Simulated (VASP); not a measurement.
Computed with PBE GGA, VASP's PBE PAW potentials (set 64) (plane waves; VASP).

The input files of a VASP run:

**KPOINTS**
```
Automatic mesh
0
Gamma
1 1 1
0.5 0.5 0.5
```

INCAR:
```
# general
SYSTEM =ZrO2
PREC   =Accurate
ENCUT  =400
LREAL  =.FALSE.
LASPH  =.TRUE.

# electronic loop
EDIFF  =1E-6
NELM   =100
ALGO   =Normal
LMAXMIX=4

# smearing
ISMEAR =-1
SIGMA  =0.05

# functional
GGA    =PE

# ions
ISIF   =2

# output
LWAVE  =.FALSE.
LCHARG =.FALSE.
```

POSCAR:
```
ZrO2
1
    5.1086350000     0.0000000000     0.0000000000
    0.0000000000     5.1821030000     0.0000000000
   -0.8661750000     0.0000000000     5.2113050000
Zr O
4 8
Direct
  0.7236900000   0.9578500000   0.7904000000
  0.2763100000   0.0421500000   0.2096000000
  0.2763100000   0.4578500000   0.7096000000
  0.7236900000   0.5421500000   0.2904000000
  0.0692100000   0.1662900000   0.8438300000
  0.9307900000   0.8337100000   0.1561700000
  0.9307900000   0.6662900000   0.6561700000
  0.0692100000   0.3337100000   0.3438300000
  0.5507000000   0.2574200000   0.0214000000
  0.4493000000   0.7425800000   0.9786000000
  0.4493000000   0.7574200000   0.4786000000
  0.5507000000   0.2425800000   0.5214000000
```

POTCAR, in this order: Zr_sv O (PBE.64 set). Program: vasp_std.

Question: What will the output report for the largest plane-wave count, number of space-group operations, FFT grid (NGX, NGY, NGZ)?

Answer: 
The largest plane-wave count is 2476. The number of space-group operations is 4 and the FFT grid (NGX, NGY, NGZ) is 36 × 36 × 36.

The structure comes from a computed database's entry for monoclinic ZrO2 (P2_1/c). The cell was not relaxed at this level. The k-mesh is coarse (spacing up to 1.25 per Å, 2π included), so energies and forces from this run may not be converged in it. The run is one of a series of settings (KPOINTS 1×1×1 Γ-centred mesh shifted by (0.5, 0.5, 0.5) against the base run), some of them coarse on purpose.
